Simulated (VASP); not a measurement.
# SrTl (Pm-3m) in VASP: vibrations by perturbation theory with PBEsol

Aim: the vibrations by perturbation theory of SrTl with PBEsol.

All numbers are computed with VASP 6.6.1; they aren't measurements. Logs are shortened: lines on timing, memory, paths and dates and some standing lists are left out, and cuts for length are marked.

## 1. The cell of the first run

It takes space group Pm-3m (No. 221, cubic). The conventional cell has a = 4.020 Å, b = 4.020 Å, c = 4.020 Å, α = 90.00°, β = 90.00°, γ = 90.00°. Sr (site symmetry m-3m) has 8 Tl at 3.48 Å and 6 Sr at 4.02 Å within 4.6 Å. Tl (site symmetry m-3m) has 8 Sr at 3.48 Å and 6 Tl at 4.02 Å within 4.6 Å.

## 2. Vibrations by perturbation theory, PBEsol

Contents of INCAR:

```
ALGO     = Normal         # electronic algorithm
EDIFF    = 1E-8           # SCF threshold, eV
ENCUT    = 520            # plane-wave cutoff, eV
GGA      = PS             # functional
IBRION   = 8              # ionic algorithm
ISIF     = 2              # what is computed and relaxed
ISMEAR   = 0              # smearing method
LASPH    = True           # aspherical terms in the spheres
LCHARG   = True           # write CHGCAR
LREAL    = False          # projectors in reciprocal space
LWAVE    = False          # write WAVECAR
NBANDS   = 18             # bands
NELM     = 100            # most SCF steps
NSW      = 1              # ionic steps
PREC     = Accurate       # precision mode
SIGMA    = 0.15           # smearing width, eV
```

Contents of KPOINTS:

```
k-points
0
Gamma
  8 8 8
```

Contents of POSCAR:

```
SrTl
1.0
    4.0200779933      0.0000000000      0.0000000000
    0.0000000000      4.0200779933      0.0000000000
    0.0000000000      0.0000000000      4.0200779933
Sr Tl
1 1
Direct
    0.0000000000      0.0000000000      0.0000000000
    0.5000000000      0.5000000000      0.5000000000
```

Potentials or basis: VASP PAW PBE potentials, release 64 (Sr_sv, Tl_d).

Run with:

```bash
cat potpaw_PBE.64/Sr_sv/POTCAR potpaw_PBE.64/Tl_d/POTCAR > POTCAR
mpirun -np 1 vasp_std > vasp.out
```

OUTCAR:

```text
EDIFF = 1E-8
   ENCUT = 520
   GGA = PS
   IBRION = 8
   ISIF = 2
   ISMEAR = 0
   LASPH = True
   LREAL = False
   NELM = 100
   NSW = 1
   PREC = Accurate

 ion  position               nearest neighbor table
   1  0.000  0.000  0.000-   2 3.48   2 3.48   2 3.48   2 3.48   2 3.48   2 3.48   2 3.48   2 3.48

   2  0.500  0.500  0.500-   1 3.48   1 3.48   1 3.48   1 3.48   1 3.48   1 3.48   1 3.48   1 3.48

  LATTYP: Found a simple cubic cell.
 ALAT       =     4.0200779933

  Lattice vectors:

 A1 = (   4.0200779933,   0.0000000000,   0.0000000000)
 A2 = (   0.0000000000,   4.0200779933,   0.0000000000)
 A3 = (   0.0000000000,   0.0000000000,   4.0200779933)

Analysis of symmetry for initial positions (statically):
=====================================================================
 Subroutine PRICEL returns:
 Original cell was already a primitive cell.

 Routine SETGRP: Setting up the symmetry group for a
 simple cubic supercell.

 Subroutine GETGRP returns: Found 48 space group operations
 (whereof 48 operations were pure point group operations)
 out of a pool of 48 trial point group operations.

The static configuration has the point symmetry O_h .

Analysis of symmetry for dynamics (positions and initial velocities):
=====================================================================
 Subroutine PRICEL returns:
 Original cell was already a primitive cell.

 Routine SETGRP: Setting up the symmetry group for a
 simple cubic supercell.

 Subroutine GETGRP returns: Found 48 space group operations
 (whereof 48 operations were pure point group operations)
 out of a pool of 48 trial point group operations.

The dynamic configuration has the point symmetry O_h .

 Subroutine INISYM returns: Found 48 space group operations
 (whereof 48 operations are pure point group operations),
 and found     1 'primitive' translations

----------------------------------------------------------------------------------------

                                     Primitive cell

  volume of cell :      64.9686

  direct lattice vectors                    reciprocal lattice vectors
     4.020077993  0.000000000  0.000000000     0.248751393  0.000000000  0.000000000
     0.000000000  4.020077993  0.000000000     0.000000000  0.248751393  0.000000000
     0.000000000  0.000000000  4.020077993     0.000000000  0.000000000  0.248751393

  length of vectors
     4.020077993  4.020077993  4.020077993     0.248751393  0.248751393  0.248751393

  position of ions in fractional coordinates (direct lattice)
     0.000000000  0.000000000  0.000000000
     0.500000000  0.500000000  0.500000000

  ion indices of the primitive-cell ions
   primitive index   ion index
                 1           1
                 2           2

----------------------------------------------------------------------------------------

 KPOINTS: k-points

Automatic generation of k-mesh.
 Grid dimensions read from file:
 generate k-points for:    8    8    8

 Generating k-lattice:

  Cartesian coordinates                     Fractional coordinates (reciprocal lattice)
     0.031093924  0.000000000  0.000000000     0.125000000  0.000000000  0.000000000
     0.000000000  0.031093924  0.000000000     0.000000000  0.125000000  0.000000000
     0.000000000  0.000000000  0.031093924     0.000000000  0.000000000  0.125000000

  Length of vectors
     0.031093924  0.031093924  0.031093924

  Shift w.r.t. Gamma in fractional coordinates (k-lattice)
     0.000000000  0.000000000  0.000000000

 Subroutine IBZKPT returns following result:
 ===========================================

 Found     35 irreducible k-points:

 Following reciprocal coordinates:
            Coordinates               Weight
  0.000000  0.000000  0.000000      1.000000
  0.125000  0.000000  0.000000      6.000000
  0.250000  0.000000  0.000000      6.000000
  0.375000  0.000000  0.000000      6.000000
  0.500000  0.000000  0.000000      3.000000
  0.125000  0.125000  0.000000     12.000000
[... 16 lines left out ...]
  0.375000  0.375000  0.125000     24.000000
  0.500000  0.375000  0.125000     24.000000
 [... further k-points ...]
   k-points           NKPTS =     35   k-points in BZ     NKDIM =     35   number of bands    NBANDS=     18
   number of dos      NEDOS =    301   number of ions     NIONS =      2
   total plane-waves  NPLWV =  27000
   dimension x,y,z NGX =    30 NGY =   30 NGZ =   30
   dimension x,y,z NGXF=    60 NGYF=   60 NGZF=   60
   ions per type =               1   1
   NGX,Y,Z   is equivalent  to a cutoff of  12.41, 12.41, 12.41 a.u.
   NGXF,Y,Z  is equivalent  to a cutoff of  24.81, 24.81, 24.81 a.u.
 SYSTEM =  unknown system
   PREC   = accura    normal or accurate (medium, high low for compatibility)
   ISTART =      0    job   : 0-new  1-cont  2-samecut
   ICHARG =      2    charge: 1-file 2-atom 10-const
   ISPIN  =      1    spin polarized calculation?
   LNONCOLLINEAR =      F non collinear calculations
   LSORBIT =      F    spin-orbit coupling
   LASPH  =      T    aspherical Exc in radial PAW
   ENCUT  =  520.0 eV  38.22 Ry    6.18 a.u.   7.47  7.47  7.47*2*pi/ulx,y,z
   NELM   =    100;   NELMIN=  2; NELMDL= -5     # of ELM steps
   EDIFF  = 0.1E-07   stopping-criterion for ELM
   LREAL  =      F    real-space projection
   EDIFFG = 0.1E-06   stopping-criterion for IOM
   NSW    =      1    number of steps for IOM
   IBRION =      8    ionic relax: 0-MD 1-quasi-New 2-CG
   NFREE  =      0    steps in history (QN), initial steepest desc. (CG)
   ISIF   =      2    stress and relaxation
   ISYM   =      2    0-nonsym 1-usesym 2-fastsym
   POTIM  = 0.5000    time-step for ionic-motion
   TEBEG  =    0.0;   TEEND  =   0.0 temperature during run
   PSTRESS=    0.0 pullay stress
   NELECT =      23.0000    total number of electrons
   NUPDOWN=      -1.0000    fix difference up-down
   EMIN   =  10.00;   EMAX   =-10.00  energy-range for DOS
   EFERMI =   0.00;   METHOD = LEGACY
   ISMEAR =     0;   SIGMA  =   0.15  broadening in eV -4-tet -1-fermi 0-gaus
   EFERMI_NEDOS =   21; number of points for ismear=-14 and -15
   IALGO  =     38    algorithm
   IMIX   =      4    mixing-type and parameters
     AMIX     =   0.40;   BMIX     =  1.00
     AMIX_MAG =   1.60;   BMIX_MAG =  1.00
  volume/ion in A,a.u.               =      32.48       219.21
  Fermi-wavevector in a.u.,A,eV,Ry     =   1.158110  2.188510 18.248374  1.341218
  Thomas-Fermi vector in A             =   2.294715
   LORBIT       =      0    0 simple, 1 ext, 2 COOP (PROOUT), +10 PAW based schemes
   GGA     = PS    functional components
   LHFCALC =     F    Hartree Fock is set to
   AEXX    =    0.0000 exact exchange contribution
   IVDW    =     0    specifies the selected vdW correction
   LEPSILON=     F    determine dielectric tensor
   LRPA    =     F    only Hartree local field effects (RPA)
 non-spin polarized calculation
 Gauss-broadening in eV      SIGMA  =   0.15
  energy-cutoff  :      520.00
  volume of cell :       64.97
 maximum number of plane-waves:      1775
 NGX is ok and might be reduce to    30
   NGX = 15   NGY = 15   NGZ = 15

--------------------------------------- Ionic step        1  -------------------------------------------

 number of electron      23.0000009 magnetization

 Free energy of the ion-electron system (eV)
  ---------------------------------------------------
  ext. energy  EPLUGINS =         0.00000000
  ---------------------------------------------------
  free energy    TOTEN  =        -5.42123089 eV

  energy without entropy =       -5.40247920  energy(sigma->0) =       -5.41185505

 E-fermi :   4.3577     XC(G=0):  -9.4900

 val. band max:        4.3416932456   @ k =   0.2500   0.2500   0.2500
 cond. band min:       4.4124650871   @ k =   0.3750   0.2500   0.1250
 fundamental gap:      0.0707718415
 Fermi energy:         4.3577343145

 k-point     1 :       0.0000    0.0000    0.0000
  band No.  band energies     occupation
      1     -31.3138      2.00000
      2     -13.2850      2.00000
      3     -13.2850      2.00000
      4     -13.2850      2.00000
      5      -7.0582      2.00000
      6      -7.0582      2.00000
[... 481 lines left out ...]
      5      -7.0400      2.00000
      6      -6.9844      2.00000
[... 10 lines left out ...]
     17      10.5201      0.00000
     18      10.9836      0.00000

 [... further k-points ...]
[... 5 lines left out ...]
  --------------------------------------------------------------------------------------
  -------------------------------------------------------------------------------------
  Total       -0.0030853     -0.0030853     -0.0030853     -0.0000000     -0.0000000      0.0000000
  in kB       -0.0760864     -0.0760864     -0.0760864     -0.0000000     -0.0000000      0.0000000
  external PRESSURE =      -0.0760864 kB  Pullay stress =       0.0000000 kB

 VOLUME and BASIS-vectors are now :
 -----------------------------------------------------------------------------
  energy-cutoff  :      520.00
  volume of cell :       64.97
      direct lattice vectors                 reciprocal lattice vectors
     4.020077993  0.000000000  0.000000000     0.248751393  0.000000000  0.000000000
     0.000000000  4.020077993  0.000000000     0.000000000  0.248751393  0.000000000
     0.000000000  0.000000000  4.020077993     0.000000000  0.000000000  0.248751393

 POSITION                                       TOTAL-FORCE (eV/Angst)
 -----------------------------------------------------------------------------------
      0.00000      0.00000      0.00000         0.000000      0.000000      0.000000
      2.01004      2.01004      2.01004         0.000000      0.000000      0.000000
 -----------------------------------------------------------------------------------
    total drift:                                0.000000      0.000000      0.000000

  FREE ENERGIE OF THE ION-ELECTRON SYSTEM (eV)
  ---------------------------------------------------
  free  energy   TOTEN  =        -5.4212308903 eV

  energy  without entropy=       -5.4024792009  energy(sigma->0) =       -5.41185505

[... ionic steps 2 to 3 ...]

--------------------------------------- Ionic step        4  -------------------------------------------

------------------------ aborting loop because EDIFF is reached ----------------------------------------

[... ionic steps 5 to 6 ...]

--------------------------------------- Ionic step        7  -------------------------------------------

 Free energy of the ion-electron system (eV)
  ---------------------------------------------------
  ---------------------------------------------------
  free energy    TOTEN  =        -0.33857155 eV

  energy without entropy =       -0.33857155

------------------------ aborting loop because EDIFF is reached ----------------------------------------

 INTERNAL STRAIN TENSOR  FOR ION    2  DIRECTION 1   (eV/Angst):
 -----------------------------------------------------------------------------
     0.05597 -0.00000  0.00000
     0.00000 -0.02389 -0.00000
     0.00000 -0.00000 -0.02389

 INTERNAL STRAIN TENSOR FOR ION    2 for displacements in x,y,z  (eV/Angst):
          X           Y           Z          XY          YZ          ZX
  --------------------------------------------------------------------------------
  x     0.00000     0.00000     0.00000     0.00000     0.00000     0.00000
  y     0.00000     0.00000     0.00000     0.00000     0.00000     0.00000
  z     0.00000     0.00000     0.00000     0.00000     0.00000     0.00000

 SECOND DERIVATIVES (NOT SYMMETRIZED)
 ------------------------------------
               1X          1Y          1Z          2X          2Y          2Z
  1X    -1.971994   -0.000000   -0.000000    1.971994    0.000000    0.000000
  1Y    -0.000000   -1.971994   -0.000000    0.000000    1.971994    0.000000
  1Z    -0.000000   -0.000000   -1.971994    0.000000    0.000000    1.971994
  2X     2.001883    0.000000    0.000000   -2.001883   -0.000000   -0.000000
  2Y     0.000000    2.001883    0.000000   -0.000000   -2.001883   -0.000000
  2Z     0.000000   -0.000000    2.001883    0.000000    0.000000   -2.001883

 Eigenvectors and eigenvalues of the dynamical matrix
 ----------------------------------------------------

   1 f  =    2.809714 THz    17.653952 2PiTHz   93.721959 cm-1    11.620037 meV
             X         Y         Z           dx          dy          dz
      0.000000  0.000000  0.000000     0.834720   -0.000000   -0.000000
      2.010039  2.010039  2.010039    -0.550674   -0.000000    0.000000
[... 21 lines left out ...]
   6 f/i=    0.009714 THz     0.061035 2PiTHz    0.324025 cm-1     0.040174 meV
             X         Y         Z           dx          dy          dz
      0.000000  0.000000  0.000000     0.036173   -0.505883    0.214513
      2.010039  2.010039  2.010039     0.054832   -0.766825    0.325162

--------------------------------------------------------------------------------------------------------

 ELASTIC MODULI CONTR FROM IONIC RELAXATION (kBar)
 Direction    XX          YY          ZZ          XY          YZ          ZX
 --------------------------------------------------------------------------------
 XX           0.0000      0.0000      0.0000      0.0000      0.0000      0.0000
 YY           0.0000      0.0000      0.0000      0.0000      0.0000      0.0000
 ZZ           0.0000      0.0000      0.0000      0.0000      0.0000      0.0000
 XY           0.0000      0.0000      0.0000      0.0000      0.0000      0.0000
 YZ           0.0000      0.0000      0.0000      0.0000      0.0000      0.0000
 ZX           0.0000      0.0000      0.0000      0.0000      0.0000      0.0000
 --------------------------------------------------------------------------------
```

Run time: 5.8 min. Hardware: 1 thread of Oxide Virtual Turin-like, shared host; peak memory 0.31 GiB.

Results:

```
Highest phonon frequency at Γ : 94 cm⁻¹
```

Phonon frequencies in cm⁻¹ (negative: imaginary):
| q point | frequencies |
| --- | --- |
| (0.000, 0.000, 0.000) | 0 0 0 94 94 94 |

Caveat: the PAW data sets were made with another functional, which shifts forces and pressure a little; spin-orbit coupling is left out, which moves the levels of the heavy elements.
